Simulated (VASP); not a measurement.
These are PBEsol GGA, VASP's PBE PAW potentials (set 64) (plane waves; VASP) values and carry that method's errors. For the first row: Run with 520 eV cut-off, 13×13×13 Γ-centred mesh, first-order Methfessel-Paxton smearing of 0.10 eV, potentials Sn_d.

```
system     energy (eV/atom)
---------  ----------------
Sn (beta)           -4.2619
Sn atom             -0.6926
```

Atoms are spin-polarised in a large box without symmetry, with the spin fixed by Hund's rule, and may not be in the lowest state of each functional. Here the Sn atom's two p electrons are spread evenly over the three p orbitals, and spin–orbit coupling, which lowers the real atom's energy markedly, is left out. Both tend to make the cohesive energy too large. No zero-point energy is added.

The cohesive energy is the energy of the free atom less that of the crystal per atom: -0.6926 − (-4.2619) = 3.569 eV/atom. Measured: 3.140 eV/atom at 0 K (as given by Kittel, Introduction to Solid State Physics (2005); 0 K, 1 atm; zero-point vibration energy not added).

The compound is Sn in the beta structure.
